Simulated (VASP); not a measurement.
# Si37PO30 (an interface model) in VASP: single point with PBE

Aim: the single point of Si37PO30 (an interface model) with PBE.

Program: VASP 6.6.1. These are calculated values, not measurements. Logs are shortened: lines on timing, memory, paths and dates and some standing lists are left out, and cuts for length are marked.

### 1 Starting point

The cell holds a interface, 68 atoms: a = 7.680 Å, b = 7.680 Å, c = 19.869 Å, α = 101.81°, β = 89.90°, γ = 90.00°.

The cell was built by a generator and needn't be a form met in nature.

### 2 Single point, PBE

File INCAR:

```
ALGO = Fast
EDIFF = 1E-7
ENCUT = 400
GGA = PE
ISIF = 2
ISMEAR = 0
LASPH = T
LCHARG = F
LREAL = F
LWAVE = F
NELECT = 332
NELM = 80
PREC = Accurate
SIGMA = 0.02
```

File KPOINTS:

```
k-points
0
Gamma
  2 2 1
```

File POSCAR:

```
Si37PO30
1.0
    7.6799969400      0.0000352300      0.0068515500
    0.0000352300      7.6795939000     -0.0789777700
    0.0173134200     -3.8655216700     19.4891854700
P Si O
1 37 30
Direct
    0.2476097000      0.5956491500      0.2108289500
    0.3279103400      0.2377303700      0.0250998800
    0.1709329600      0.7659116300      0.0197232600
    0.7291293000      0.2427706800      0.0057920900
    0.7856863000      0.7178535700      0.0081065800
    0.2509378100      0.5132896600      0.9386390900
    0.2465874400      0.0236059800      0.9273508900
    0.7487396100      0.4489364500      0.9321915400
    0.7650480600      0.9534853100      0.9405056400
    0.4984759300      0.4477038600      0.8653605300
    0.5071008600      0.9281282700      0.8694787800
    0.0017974500      0.4352757100      0.8652516800
    0.9954331200      0.9628122600      0.8583371900
    0.5029286600      0.6523039100      0.7915390500
    0.4924134600      0.1528522900      0.8010983400
    0.0050920500      0.6621046600      0.7992778300
    0.9892001300      0.1624827800      0.7852228900
    0.7604855800      0.6277524900      0.7251655300
    0.7288522800      0.1167650800      0.7226381300
    0.2454119600      0.6086149200      0.7247152700
    0.2545963700      0.1212912900      0.7240824600
    0.7465224200      0.8297287800      0.6480352900
    0.7462061500      0.3389420000      0.6591803800
    0.2479007600      0.8311261300      0.6604795200
    0.2520428100      0.3252213800      0.6474985800
    0.0125601000      0.8399046100      0.5864904600
    0.9850316200      0.2504935000      0.5864928300
    0.4824693800      0.7509492700      0.5856434300
    0.5138718300      0.3425979000      0.5840237600
    0.0188501800      0.2915567000      0.1225097000
    0.4868627000      0.7996969600      0.1216325200
    0.7481342100      0.0934448800      0.2077964900
    0.4991337900      0.3903045700      0.2971805800
    0.9979728400      0.8937148400      0.2975111900
    0.7485980600      0.6881079700      0.3853394100
    0.2482435300      0.1892618800      0.3854156600
    0.9993615200      0.4858237500      0.4733142700
    0.4979832900      0.9866406900      0.4729106700
    0.2759761700      0.4331614000      0.0109652900
    0.1282349700      0.9232121200      0.9795560200
    0.0843556000      0.4819673500      0.1692678500
    0.9085816600      0.1639267400      0.1646199200
    0.5880144000      0.9754037200      0.1654290200
    0.4103321900      0.6630906200      0.1680304300
    0.3426235500      0.4646694600      0.2548980900
    0.1541342100      0.7752197800      0.2543496700
    0.8448575400      0.9651497500      0.2526513100
    0.6510236800      0.2706393900      0.2515511100
    0.5965621600      0.5670839100      0.3411227100
    0.4046592900      0.2589216400      0.3416247800
    0.0925126200      0.0722371700      0.3417713100
    0.9021812800      0.7627191300      0.3417125900
    0.8412058900      0.5500745800      0.4283865600
    0.6543419100      0.8714785900      0.4279141600
    0.3385347800      0.0497878000      0.4283642400
    0.1577529800      0.3748262100      0.4280076600
    0.2035168300      0.2035857500      0.0891076300
    0.8830767900      0.3204993900      0.0622113200
    0.6317370500      0.7082239900      0.0653264900
    0.3147122200      0.8438503600      0.0793489100
    0.5365273900      0.2407143200      0.0457807200
    0.9760977400      0.7283683500      0.0498773600
    0.0631764200      0.6732325100      0.5221250300
    0.9357747800      0.3495961000      0.5221137900
    0.9998354000      0.0302031300      0.5580078900
    0.5657627600      0.1748044100      0.5201849300
    0.4320439400      0.8547804400      0.5229086700
    0.4955657800      0.5314481400      0.5549410500
```

Potentials or basis: VASP PAW PBE potentials, release 64 (P, Si, O).

Command:

```
> cat potpaw_PBE.64/P/POTCAR potpaw_PBE.64/Si/POTCAR potpaw_PBE.64/O/POTCAR > POTCAR
> mpirun -np 1 vasp_std > vasp.out
```

OUTCAR:

```text
EDIFF = 1E-7
   ENCUT = 400
   GGA = PE
   ISIF = 2
   ISMEAR = 0
   LASPH = T
   LREAL = F
   NELECT = 332
   NELM = 80
   PREC = Accurate

 ion  position               nearest neighbor table
   1  0.248  0.596  0.211-  45 1.64  46 1.64  41 1.65  44 1.65
   2  0.328  0.238  0.025-  39 1.63  57 1.65  61 1.65   7 2.36  30 3.03   6 3.04   4 3.11
   3  0.171  0.766  0.020-  40 1.61  60 1.64  62 1.66   6 2.34   5 2.99   7 3.02  31 3.14
   4  0.729  0.243  0.006-  58 1.66  61 1.68   9 2.35   8 2.37   2 3.11
   5  0.786  0.718  0.008-  59 1.65  62 1.68   8 2.31   9 2.47   3 2.99
   6  0.251  0.513  0.939-  39 1.69   3 2.34  10 2.38  12 2.41   2 3.04
   7  0.247  0.024  0.927-  40 1.68  11 2.35   2 2.36  13 2.36   3 3.02
   8  0.749  0.449  0.932-   5 2.31  10 2.34  12 2.34   4 2.37
   9  0.765  0.953  0.941-   4 2.35  13 2.42  11 2.42   5 2.47
  10  0.498  0.448  0.865-   8 2.34  14 2.36  15 2.36   6 2.38
  11  0.507  0.928  0.869-   7 2.35  14 2.35  15 2.41   9 2.42
  12  0.002  0.435  0.865-   8 2.34  17 2.36  16 2.38   6 2.41
  13  0.995  0.963  0.858-  17 2.32   7 2.36  16 2.37   9 2.42
[... 12 lines left out ...]
  26  0.013  0.840  0.586-  63 1.66  65 1.67  24 2.34  22 2.39
  27  0.985  0.250  0.586-  64 1.66  65 1.67  23 2.35  25 2.39
  28  0.482  0.751  0.586-  67 1.66  68 1.67  24 2.33  22 2.39  29 3.14
  29  0.514  0.343  0.584-  66 1.66  68 1.67  23 2.33  25 2.39  28 3.14  38 3.15
  30  0.019  0.292  0.123-  58 1.64  41 1.64  42 1.65  57 1.65   2 3.03
  31  0.487  0.800  0.122-  59 1.63  60 1.64  44 1.64  43 1.64   3 3.14
  32  0.748  0.093  0.208-  48 1.64  47 1.64  42 1.65  43 1.65
  33  0.499  0.390  0.297-  45 1.64  49 1.64  48 1.64  50 1.64
  34  0.998  0.894  0.298-  46 1.64  47 1.64  52 1.64  51 1.64
  35  0.749  0.688  0.385-  49 1.63  52 1.63  54 1.65  53 1.65
  36  0.248  0.189  0.385-  50 1.63  51 1.64  55 1.65  56 1.65
  37  0.999  0.486  0.473-  63 1.64  64 1.64  56 1.64  53 1.64
  38  0.498  0.987  0.473-  67 1.64  66 1.64  54 1.64  55 1.64  29 3.15
  39  0.276  0.433  0.011-   2 1.63   6 1.69
  40  0.128  0.923  0.980-   3 1.61   7 1.68
  41  0.084  0.482  0.169-  30 1.64   1 1.65
  42  0.909  0.164  0.165-  30 1.65  32 1.65
  43  0.588  0.975  0.165-  31 1.64  32 1.65
  44  0.410  0.663  0.168-  31 1.64   1 1.65
[... 22 lines left out ...]
  67  0.432  0.855  0.523-  38 1.64  28 1.66
  68  0.496  0.531  0.555-  29 1.67  28 1.67

  LATTYP: Found a triclinic cell.
 ALAT       =    10.8611601543
 B/A-ratio  =     0.7071067812
 C/A-ratio  =     2.5016667510
 COS(alpha) =     0.0012764544
 COS(beta)  =     0.4946948501
 COS(gamma) =     0.7071067811

  Lattice vectors:

 A1 = (  -7.6800321700,  -7.6796291300,   0.0721262200)
 A2 = (  -7.6799969400,  -0.0000352300,  -0.0068515500)
 A3 = (  -0.0174191100, -19.1732600300, -19.2522521600)

Analysis of symmetry for initial positions (statically):
[... 248 lines left out ...]
   NUPDOWN=      -1.0000    fix difference up-down
   EMIN   =  10.00;   EMAX   =-10.00  energy-range for DOS
   EFERMI =   0.00;   METHOD = LEGACY
   ISMEAR =     0;   SIGMA  =   0.02  broadening in eV -4-tet -1-fermi 0-gaus
   EFERMI_NEDOS =   21; number of points for ismear=-14 and -15
   IALGO  =     68    algorithm
   IMIX   =      4    mixing-type and parameters
     AMIX     =   0.40;   BMIX     =  1.00
     AMIX_MAG =   1.60;   BMIX_MAG =  1.00
  volume/ion in A,a.u.               =      16.87       113.84
  Fermi-wavevector in a.u.,A,eV,Ry     =   1.082893  2.046371 15.954972  1.172657
  Thomas-Fermi vector in A             =   2.218946
   LORBIT       =      0    0 simple, 1 ext, 2 COOP (PROOUT), +10 PAW based schemes
   GGA     = PE    functional components
   LHFCALC =     F    Hartree Fock is set to
   AEXX    =    0.0000 exact exchange contribution
   IVDW    =     0    specifies the selected vdW correction
   LEPSILON=     F    determine dielectric tensor
   LRPA    =     F    only Hartree local field effects (RPA)
 non-spin polarized calculation
 RMM-DIIS sequential band-by-band and
 Gauss-broadening in eV      SIGMA  =   0.02
  energy-cutoff  :      400.00
  volume of cell :     1147.11
 maximum number of plane-waves:     20859
   NGX = 25   NGY = 25   NGZ = 65

 number of electron     331.9999979 magnetization

 Free energy of the ion-electron system (eV)
  ---------------------------------------------------
  ext. energy  EPLUGINS =         0.00000000
  ---------------------------------------------------
  free energy    TOTEN  =      -470.95598507 eV

  energy without entropy =     -470.95566157  energy(sigma->0) =     -470.95582332

 E-fermi :   4.3528     XC(G=0):  -8.6598

 val. band max:        4.3189846133   @ k =   0.0000   0.0000   0.0000
 cond. band min:       4.3866163003   @ k =   0.0000   0.0000   0.0000
 fundamental gap:      0.0676316871
 Fermi energy:         4.3528004567

 k-point     1 :       0.0000    0.0000    0.0000
  band No.  band energies     occupation
      1     -20.7695      2.00000
      2     -19.3318      2.00000
      3     -19.1847      2.00000
      4     -19.0574      2.00000
      5     -18.3192      2.00000
      6     -17.8935      2.00000
[... 713 lines left out ...]
    177       7.0357      0.00000
    178       7.1619      0.00000
 [bands above 178 left out]

------------------------ aborting loop because EDIFF is reached ----------------------------------------

  FORCE on cell =-STRESS in cart. coord.  units (eV):
  Direction    XX          YY          ZZ          XY          YZ          ZX
  --------------------------------------------------------------------------------------
  -------------------------------------------------------------------------------------
  Total      -48.3752584    -41.3582810    -29.7440918      0.5981143     -0.6628122     -0.2010401
  in kB      -67.5659676    -57.7653197    -41.5437231      0.8353893     -0.9257531     -0.2807937
  external PRESSURE =     -55.6250034 kB  Pullay stress =       0.0000000 kB

 VOLUME and BASIS-vectors are now :
 -----------------------------------------------------------------------------
  energy-cutoff  :      400.00
  volume of cell :     1147.11
      direct lattice vectors                 reciprocal lattice vectors
     7.679996940  0.000035230  0.006851550     0.130208489 -0.000001791 -0.000116027
     0.000035230  7.679593900 -0.078977770    -0.000023687  0.130481371  0.025879941
     0.017313420 -3.865521670 19.489185470    -0.000045872  0.000528762  0.051415424

 POSITION                                       TOTAL-FORCE (eV/Angst)
 -----------------------------------------------------------------------------------
      1.90531      3.75939      4.06354         0.021666     -0.009124     -0.044214
      2.51879      1.72866      0.47265         0.305196     -0.020362     -0.933175
      1.31313      5.80566      0.32507        -0.323886     -0.084354     -0.903818
      5.59982      1.84202      0.09871        -0.233592     -0.079461     -0.680273
      6.03423      5.48152      0.10668         0.215546      0.087860     -0.705545
      1.94347      0.31354     18.25449        -0.037905      0.161969     -0.252030
[... 60 lines left out ...]
      3.32718      4.54307     10.12652         0.020765      0.153278     -0.312360
      3.81557      1.93619     10.77677        -0.002038     -0.000020     -0.074873
 -----------------------------------------------------------------------------------
    total drift:                               -0.003787      0.002996     -0.001639

  FREE ENERGIE OF THE ION-ELECTRON SYSTEM (eV)
  ---------------------------------------------------
  free  energy   TOTEN  =      -470.9559850666 eV

  energy  without entropy=     -470.9556615672  energy(sigma->0) =     -470.95582332
```

Wall time 45 min (1 thread of Intel Xeon Platinum 8488C (Sapphire Rapids), shared host); peak memory 1 GiB.

Results:

```
Free energy            : -470.9560 eV
Largest force          : 4.678 eV/Å
Band gap on the k mesh : 0.07 eV, direct
```

Forces in eV/Å, atoms in the order of the input:
```
P    0.022 -0.009 -0.044
Si   0.305 -0.020 -0.933
Si  -0.324 -0.084 -0.904
Si  -0.234 -0.079 -0.680
Si   0.216  0.088 -0.706
Si  -0.038  0.162 -0.252
Si   0.090  0.064 -0.116
Si  -0.007 -0.003  0.025
Si  -0.006  0.005  0.043
Si  -0.018  0.011  0.008
Si  -0.019  0.019  0.018
Si   0.016  0.032  0.015
Si   0.007  0.025 -0.031
Si   0.001 -0.004 -0.006
Si  -0.008  0.002  0.004
Si   0.007 -0.009  0.000
Si  -0.010 -0.014  0.002
Si  -0.005  0.001 -0.006
Si   0.015  0.016 -0.010
Si   0.004  0.002 -0.005
Si   0.001 -0.001 -0.008
Si  -0.012 -0.004  0.006
Si  -0.003  0.001  0.014
Si  -0.006  0.001  0.012
Si  -0.001  0.003  0.009
Si  -0.005  0.079  0.184
Si   0.016 -0.069  0.182
Si   0.022 -0.067  0.189
Si  -0.013  0.067  0.185
Si  -0.676 -2.036 -2.335
Si   0.805  1.934 -2.369
Si  -0.002  0.002 -0.249
Si   1.973 -1.051  1.761
Si  -1.965  1.078  1.770
Si  -0.007  0.010  1.159
Si  -0.001  0.012  1.230
Si  -0.061  0.016  0.807
Si   0.058  0.014  0.802
O    0.012 -0.161  0.523
O   -0.008 -0.097  0.298
O    2.698  2.782  2.597
O    0.166  0.259  0.288
O   -0.172 -0.243  0.289
O   -2.788 -2.631  2.681
O   -2.720  2.893 -2.449
O    2.694 -2.959 -2.390
O    0.335 -0.261 -0.028
O   -0.331  0.263 -0.031
O   -0.591 -0.294 -0.736
O    0.138  0.567 -0.779
O   -0.141 -0.582 -0.769
O    0.590  0.280 -0.744
O   -0.219  0.235 -0.494
O    0.220 -0.254 -0.486
O   -0.233  0.233 -0.527
O    0.231 -0.247 -0.521
O   -0.511  0.271  0.986
O    0.701  0.161  1.052
O   -0.699 -0.152  1.020
O    0.489 -0.230  1.035
O   -0.092  0.037  0.368
O    0.092 -0.049  0.414
O   -0.021 -0.158 -0.308
O    0.036  0.150 -0.310
O    0.003 -0.001 -0.068
O   -0.036 -0.158 -0.296
O    0.021  0.153 -0.312
O   -0.002  0.000 -0.075
```

Caveat: the cell is charged against a uniform background, so pressure and absolute levels hang on convention; the cutoff is under 1.25 times the usual one of these potentials, so pressure, stress and relaxed cells hold a basis-set (Pulay) error. As with any semilocal functional, this PBE gap is likely too small.
